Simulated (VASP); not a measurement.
# C (a cell with a defect) in VASP: a series of runs

The runs below take C (a cell with a defect) through single point, with HSE06.

Program: VASP 6.6.1. These are calculated values, not measurements. Logs are shortened: lines on timing, memory, paths and dates and some standing lists are left out, and cuts for length are marked.

## Step 1: The cell of the first run

The cell holds a defect, 63 atoms: a = 7.108 Å, b = 7.108 Å, c = 7.108 Å, α = 90.00°, β = 90.00°, γ = 90.00°.

## Step 2: Single point, HSE06, collinear spin

The input, POSCAR:

```
C
1.0
    7.1076060000      0.0000000000      0.0000000000
    0.0000000000      7.1076060000      0.0000000000
    0.0000000000      0.0000000000      7.1076060000
C
63
Direct
    0.0002425990     -0.0001289499     -0.0008282421
    0.0006743785      0.2501196666      0.2494227344
    0.2504888752      0.0003058185      0.2494231795
    0.2504920537      0.2501216049     -0.0003935152
    0.1254842026      0.1251147625      0.1244141508
    0.1260637482      0.3754193130      0.3747200677
    0.3757905510      0.1256908528      0.3747205265
    0.3757929462      0.3754218486      0.1249922348
    0.0002440160     -0.0001290020      0.4991801797
   -0.0001885985      0.2501225263      0.7489266926
    0.2504956149     -0.0005592527      0.7489269942
    0.2512579465      0.2508882237      0.5002413975
    0.1244613996      0.1240893470      0.6239588888
    0.1244597970      0.3750927893      0.8749604222
    0.3754654112      0.1240904682      0.8749587113
    0.3666983915      0.3663312451      0.6327171748
    0.0002434420      0.4998717068     -0.0008194510
   -0.0001889067      0.7496252069      0.2494252042
    0.2512634465      0.5009406084      0.2501923019
    0.2504897367      0.7496225107     -0.0012563378
    0.1244637172      0.6246515995      0.1233989026
    0.1244602419      0.8756538688      0.3743963729
    0.3667176345      0.6334000717      0.3656507407
    0.3754601590      0.8756533381      0.1233940760
    0.0002438829      0.4998717411      0.4991717563
    0.0006742042      0.7496217536      0.7489251349
    0.2512563404      0.4988074989      0.7481581947
    0.2512607808      0.7488549772      0.4981070474
    0.1260587046      0.6243250889      0.6236250439
    0.1254852149      0.8746288862      0.8739306526
    0.3757893938      0.6243259144      0.8733567236
    0.3757903248      0.8740549192      0.6236270045
    0.5002432669     -0.0001285875     -0.0008200049
    0.5013131526      0.2508894428      0.2501907110
    0.7499980038     -0.0005607846      0.2494252100
    0.7499921991      0.2501190070     -0.0012575264
    0.6250244636      0.1240890039      0.1233951926
    0.6337785943      0.3663356858      0.3656399179
    0.8760293193      0.1240902622      0.3743951756
    0.8760214216      0.3750915708      0.1233942491
    0.5002433703     -0.0001290263      0.4991715378
    0.4991762680      0.2508884449      0.7481557344
    0.7499913385      0.0003050123      0.7489258897
    0.7492259050      0.2508895838      0.4981081290
    0.6246931466      0.1256891750      0.6236234257
    0.6246955697      0.3754180538      0.8733552777
    0.8750001066      0.1251144836      0.8739305439
    0.8744252519      0.3754207993      0.6236247204
    0.5002425728      0.4998710849     -0.0008301877
    0.4991735646      0.7488545758      0.2501909427
    0.7492249486      0.4988042282      0.2501910118
    0.7499949509      0.7496228111     -0.0003932985
    0.6246940133      0.6243237751      0.1249909684
    0.6246957211      0.8740527795      0.3747205236
    0.8744239066      0.6243236054      0.3747214280
    0.8750010245      0.8746293712      0.1244148580
    0.5013096019      0.7488586482      0.7481610935
    0.7492286997      0.5009381934      0.7481589141
    0.7492260892      0.7488557485      0.5002432468
    0.6337836486      0.6334148666      0.6327209036
    0.6250229294      0.8756555706      0.8749595169
    0.8760281980      0.6246517326      0.8749601981
    0.8760215176      0.8756540706      0.6239564849
```

The input, INCAR.step1:

```
PREC     = Accurate       # precision mode
ENCUT    = 520            # plane-wave cutoff, eV
EDIFF    = 1E-5           # SCF threshold, eV
ISMEAR   = -1             # smearing method
SIGMA    = 0.01           # smearing width, eV
LREAL    = Auto         
LASPH    = True           # aspherical terms in the spheres
NELM     = 150            # most SCF steps
ALGO     = Normal         # electronic algorithm
ISIF     = 2              # what is computed and relaxed
LWAVE    = True           # write WAVECAR
LCHARG   = False          # write CHGCAR
ISPIN    = 2              # spin polarisation
MAGMOM   = 0 0 0 0 0.01 0.01 0.01 0.01 0.01 0 0 0 0.03 0.03 0.03 0.3 0.01 0 0 0 0.03 0.03 0.3 0.03 0 0 0 0 0.01 0.01 0.01 0.01 0.01 0 0 0 0.03 0.3 0.03 0.03 0 0 0 0 0.01 0.01 0.01 0.01 0 0 0 0 0.01 0.01 0.01 0.01 0 0 0 0.3 0.03 0.03 0.03 # initial moments
LORBIT   = 11             # projections on sites
NUPDOWN  = 3.0            # fixed moment
NBANDS   = 167            # bands
GGA      = PE             # functional
NELECT   = 253.0        
LUSENCCL = False
```

The input, INCAR.step2:

```
PREC     = Accurate       # precision mode
ENCUT    = 520            # plane-wave cutoff, eV
EDIFF    = 1E-7           # SCF threshold, eV
ISMEAR   = -1             # smearing method
SIGMA    = 0.01           # smearing width, eV
LREAL    = Auto         
LASPH    = True           # aspherical terms in the spheres
NELM     = 150            # most SCF steps
ALGO     = Normal         # electronic algorithm
ISIF     = 2              # what is computed and relaxed
LWAVE    = False          # write WAVECAR
LCHARG   = False          # write CHGCAR
ISPIN    = 2              # spin polarisation
MAGMOM   = 0 0 0 0 0.01 0.01 0.01 0.01 0.01 0 0 0 0.03 0.03 0.03 0.3 0.01 0 0 0 0.03 0.03 0.3 0.03 0 0 0 0 0.01 0.01 0.01 0.01 0.01 0 0 0 0.03 0.3 0.03 0.03 0 0 0 0 0.01 0.01 0.01 0.01 0 0 0 0 0.01 0.01 0.01 0.01 0 0 0 0.3 0.03 0.03 0.03 # initial moments
LORBIT   = 11             # projections on sites
NUPDOWN  = 3.0            # fixed moment
GGA      = PE             # functional
LHFCALC  = True           # exact exchange
HFSCREEN = 0.2079         # screening, 1/A
PRECFOCK = Fast         
NBANDS   = 167            # bands
ISTART   = 1            
NELECT   = 253.0        
LUSENCCL = False
```

The input, KPOINTS:

```
Automatic mesh
0
Gamma
  1 1 1
```

Potentials or basis: VASP PAW PBE potentials, release 64 (C).

Launch:

```bash
$ cat potpaw_PBE.64/C/POTCAR > POTCAR
$ cp INCAR.step1 INCAR
$ mpirun -np 1 vasp_gam > vasp.out
$ cp INCAR.step2 INCAR
$ mpirun -np 1 vasp_gam > vasp.out
```

OUTCAR:

```text
PREC = Accurate
   ENCUT = 520
   EDIFF = 1E-7
   ISMEAR = -1
   LREAL = Auto
   LASPH = True
   NELM = 150
   ISIF = 2
   ISPIN = 2
   LORBIT = 11
   NUPDOWN = 3.0
   GGA = PE
   LHFCALC = True
   HFSCREEN = 0.2079
   PRECFOCK = Fast
   ISTART = 1
   NELECT = 253.0

 ion  position               nearest neighbor table
   1  0.000  1.000  0.999-  30 1.54  56 1.54  47 1.54   5 1.54
   2  0.001  0.250  0.249-   5 1.54  39 1.54  40 1.54   6 1.54
   3  0.250  0.000  0.249-   5 1.54  24 1.54  22 1.54   7 1.54
   4  0.250  0.250  1.000-   5 1.54  14 1.54  15 1.54   8 1.54
   5  0.125  0.125  0.124-   4 1.54   3 1.54   2 1.54   1 1.54
   6  0.126  0.375  0.375-  25 1.54  12 1.54  19 1.54   2 1.54
   7  0.376  0.126  0.375-  41 1.54  12 1.54  34 1.54   3 1.54
   8  0.376  0.375  0.125-  49 1.54  19 1.54  34 1.54   4 1.54
   9  0.000  1.000  0.499-  13 1.53  63 1.53  22 1.53  39 1.53
  10  1.000  0.250  0.749-  47 1.54  13 1.54  14 1.54  48 1.54
  11  0.250  0.999  0.749-  30 1.54  13 1.54  15 1.54  32 1.54
  12  0.251  0.251  0.500-  16 1.49   6 1.54   7 1.54  13 1.55
  13  0.124  0.124  0.624-   9 1.53  11 1.54  10 1.54  12 1.55
  14  0.124  0.375  0.875-  17 1.53   4 1.54  10 1.54  27 1.55
  15  0.375  0.124  0.875-  33 1.53  11 1.54   4 1.54  42 1.55
  16  0.367  0.366  0.633-  12 1.49  27 1.49  42 1.49
  17  0.000  0.500  0.999-  14 1.53  62 1.53  40 1.53  21 1.53
[... 40 lines left out ...]
  58  0.749  0.501  0.748-  60 1.49  48 1.54  46 1.54  62 1.55
  59  0.749  0.749  0.500-  60 1.49  54 1.54  55 1.54  63 1.55
  60  0.634  0.633  0.633-  57 1.49  58 1.49  59 1.49
  61  0.625  0.876  0.875-  33 1.53  43 1.54  52 1.54  57 1.55
  62  0.876  0.625  0.875-  17 1.53  52 1.54  26 1.54  58 1.55
  63  0.876  0.876  0.624-   9 1.53  43 1.54  26 1.54  59 1.55

  LATTYP: Found a simple cubic cell.
 ALAT       =     7.1076060000

  Lattice vectors:

 A1 = (   7.1076060000,   0.0000000000,   0.0000000000)
 A2 = (   0.0000000000,   7.1076060000,   0.0000000000)
 A3 = (   0.0000000000,   0.0000000000,   7.1076060000)

Analysis of symmetry for initial positions (statically):
=====================================================================
 Subroutine PRICEL returns:
 Original cell was already a primitive cell.

 Routine SETGRP: Setting up the symmetry group for a
 simple cubic supercell.

 Subroutine GETGRP returns: Found  2 space group operations
 (whereof  1 operations were pure point group operations)
 out of a pool of 48 trial point group operations.

The static configuration has the point symmetry C_1 .
 The point group associated with its full space group is C_1h.

Analysis of symmetry for dynamics (positions and initial velocities):
=====================================================================
 Subroutine PRICEL returns:
 Original cell was already a primitive cell.

 Routine SETGRP: Setting up the symmetry group for a
 simple cubic supercell.

 Subroutine GETGRP returns: Found  2 space group operations
 (whereof  1 operations were pure point group operations)
 out of a pool of 48 trial point group operations.

The dynamic configuration has the point symmetry C_1 .
 The point group associated with its full space group is C_1h.

Analysis of structural, dynamic, and magnetic symmetry:
=====================================================================
 Subroutine PRICEL returns:
 Original cell was already a primitive cell.

[... 234 lines left out ...]
   ENCUT4O =  -1.0   cutoff for four orbital integrals eV
   NKREDX  =     1    reduce k-point grid by
   NKREDY  =     1    reduce k-point grid by
   NKREDZ  =     1    reduce k-point grid by
   AEXX    =    0.2500 exact exchange contribution
   HFSCREEN=    0.2079 screening length (either q_TF or 0.3 A-1)
   HFSCREENC=   0.2079 screening length for correlation (either q_TF or 0.3 A-1)
   ENCUTFOCK=  -1.0 apply spherical cutoff to Coloumb kernel
   IVDW    =     0    specifies the selected vdW correction
   LEPSILON=     F    determine dielectric tensor
   LRPA    =     F    only Hartree local field effects (RPA)
 spin polarized calculation
  energy-cutoff  :      520.00
  volume of cell :      359.06
 maximum number of plane-waves:      4886
 NGX is ok and might be reduce to    54
  NGX = 28; NGY = 28; NGZ = 28

 number of electron     253.0000007 magnetization       3.0000002

 Free energy of the ion-electron system (eV)
  ---------------------------------------------------
  ext. energy  EPLUGINS =         0.00000000
  ---------------------------------------------------
  free energy    TOTEN  =      -642.21949738 eV

  energy without entropy =     -642.21949738  energy(sigma->0) =     -642.21949738

 E-fermi :   8.7885     XC(G=0): -10.7988

 val. band max:       10.3385445587   @ k =   0.0000   0.0000   0.0000
 cond. band min:      13.2945321759   @ k =   0.0000   0.0000   0.0000
 fundamental gap:      2.9559876171
 Fermi energy:        10.5878774136

 spin component 1

 k-point     1 :       0.0000    0.0000    0.0000
  band No.  band energies     occupation
      1     -14.6656      1.00000
      2     -12.2713      1.00000
      3     -12.2713      1.00000
      4     -12.2201      1.00000
      5     -12.2201      1.00000
      6     -12.2201      1.00000
[... 130 lines left out ...]
    137      15.2622      0.00000
    138      15.2623      0.00000
 Fermi energy:         8.7885427287

 spin component 2

 k-point     1 :       0.0000    0.0000    0.0000
  band No.  band energies     occupation
      1     -14.6153      1.00000
      2     -12.2380      1.00000
      3     -12.2380      1.00000
      4     -12.1552      1.00000
      5     -12.1552      1.00000
      6     -12.1551      1.00000
[... 130 lines left out ...]
    137      15.3268      0.00000
    138      15.3269      0.00000
 [bands above 138 left out]

------------------------ aborting loop because EDIFF is reached ----------------------------------------

  FORCE on cell =-STRESS in cart. coord.  units (eV):
  Direction    XX          YY          ZZ          XY          YZ          ZX
  --------------------------------------------------------------------------------------
  -------------------------------------------------------------------------------------
  Total       14.0645108     14.0645108     14.0960231      0.0133607      0.0059909     -0.0059910
  in kB       62.7574337     62.7574337     62.8980452      0.0596168      0.0267320     -0.0267323
  external PRESSURE =      62.8043042 kB  Pullay stress =       0.0000000 kB

 VOLUME and BASIS-vectors are now :
 -----------------------------------------------------------------------------
  energy-cutoff  :      520.00
  volume of cell :      359.06
      direct lattice vectors                 reciprocal lattice vectors
     7.107606000  0.000000000  0.000000000     0.140694349  0.000000000  0.000000000
     0.000000000  7.107606000  0.000000000     0.000000000  0.140694349  0.000000000
     0.000000000  0.000000000  7.107606000     0.000000000  0.000000000  0.140694349

 POSITION                                       TOTAL-FORCE (eV/Angst)
 -----------------------------------------------------------------------------------
      0.00172      7.10669      7.10172        -0.002714      0.002714      0.008328
      0.00479      1.77775      1.77280        -0.003249      0.004365      0.000317
      1.78038      0.00217      1.77280         0.007309     -0.003331      0.000834
      1.78040      1.77777      7.10481         0.006267      0.004149      0.004132
      0.89189      0.88927      0.88429        -0.000226     -0.001067      0.001603
      0.89601      2.66833      2.66336        -0.018663     -0.000396     -0.001351
[... 55 lines left out ...]
      6.22646      4.43978      6.21887         0.007047     -0.009331      0.007137
      6.22642      6.22380      4.43484         0.009809      0.006623     -0.010211
 -----------------------------------------------------------------------------------
    total drift:                               -0.031070      0.031117      0.067656

  FREE ENERGIE OF THE ION-ELECTRON SYSTEM (eV)
  ---------------------------------------------------
  free  energy   TOTEN  =      -642.2194973801 eV

  energy  without entropy=     -642.2194973801  energy(sigma->0) =     -642.21949738

 total charge

# of ion       s       p       d       tot
------------------------------------------
    1        0.831   1.765   0.000   2.596
    2        0.831   1.766   0.000   2.597
    3        0.831   1.766   0.000   2.597
    4        0.831   1.766   0.000   2.597
    5        0.833   1.768   0.000   2.601
    6        0.832   1.765   0.000   2.596
[... 55 lines left out ...]
   62        0.834   1.763   0.000   2.597
   63        0.834   1.763   0.000   2.597
--------------------------------------------------
tot         52.487 111.225   0.000 163.712

 magnetization (x)

# of ion       s       p       d       tot
------------------------------------------
    1       -0.000   0.001   0.000   0.001
    2       -0.001  -0.003   0.000  -0.003
    3       -0.001  -0.003   0.000  -0.003
    4       -0.001  -0.003   0.000  -0.003
    5        0.000   0.003   0.000   0.003
    6        0.001   0.011   0.000   0.013
[... 55 lines left out ...]
   62        0.005   0.025   0.000   0.030
   63        0.005   0.025   0.000   0.030
--------------------------------------------------
tot          0.215   1.745   0.000   1.960
```

It took 14 min on 1 × NVIDIA H100 80GB with 1 thread of AMD EPYC 7R13 (Zen 3), shared host; peak memory 1.4 GiB.

Results:

```yaml
Free_energy: -642.2195 eV
Largest_force: 0.345 eV/Å
Net_moment: 3.00 μB per cell
Site_moments: C +0.00, -0.00, +0.01, -0.01, +0.03, +0.40 (each value once) μB
Valence_electrons_inside_the_program's_atomic_spheres: C 2.60, 2.62, 2.58 (each value once)
```

Forces in eV/Å, atoms in the order of the input:
```
C   -0.003  0.003  0.008
C   -0.003  0.004  0.000
C    0.007 -0.003  0.001
C    0.006  0.004  0.004
C    0.000 -0.001  0.002
C   -0.019  0.000 -0.001
C   -0.001 -0.018  0.002
C    0.005  0.005 -0.023
C   -0.003  0.003  0.008
C    0.001  0.005 -0.007
C    0.007  0.003 -0.009
C    0.018  0.017 -0.030
C   -0.007 -0.010 -0.010
C   -0.003  0.005  0.004
C    0.009 -0.007  0.007
C   -0.197 -0.197  0.200
C   -0.003  0.003  0.008
C    0.003 -0.007  0.001
C    0.019 -0.032  0.016
C    0.009 -0.009  0.001
C   -0.010 -0.012 -0.008
C   -0.002  0.002  0.006
C   -0.201  0.201 -0.196
C    0.012  0.010 -0.008
C   -0.003  0.003  0.008
C   -0.003 -0.007 -0.009
C    0.019  0.028 -0.018
C    0.019 -0.019  0.028
C   -0.021 -0.004 -0.006
C    0.001 -0.001  0.001
C    0.001 -0.001  0.016
C    0.004  0.021 -0.006
C   -0.003  0.003  0.008
C   -0.029  0.020  0.017
C   -0.004  0.003  0.000
C   -0.003  0.003  0.001
C   -0.015 -0.005 -0.006
C    0.197 -0.197 -0.196
C    0.004 -0.004  0.009
C    0.005  0.015 -0.006
C   -0.003  0.003  0.008
C    0.029  0.018 -0.016
C   -0.005 -0.001 -0.007
C   -0.017  0.017  0.027
C   -0.004 -0.022 -0.004
C    0.001 -0.001  0.015
C   -0.004  0.004  0.002
C    0.022  0.004 -0.004
C   -0.003  0.003  0.009
C    0.032 -0.019  0.016
C   -0.020  0.029  0.017
C   -0.004 -0.006  0.004
C   -0.005 -0.005 -0.023
C    0.000  0.019 -0.001
C    0.018  0.001  0.002
C    0.001  0.000  0.002
C   -0.028 -0.019 -0.018
C   -0.018 -0.029 -0.016
C   -0.017 -0.018 -0.030
C    0.197  0.197  0.200
C   -0.005  0.003  0.004
C    0.007 -0.009  0.007
C    0.010  0.007 -0.010
```

Caveat: the k points lie up to 0.88 Å⁻¹ apart, too coarse for converged energies, forces and pressures; the cell carries a net charge on a neutralising background, which shifts energy and pressure; the cell is charged against a uniform background, so pressure and absolute levels hang on convention; the moment is held away from its start; the PAW data sets were made with another functional, which shifts forces and pressure a little; the total moment is fixed, so each spin has its own Fermi level and the state may be an excited one.

(Continued in part 2 of 2.)
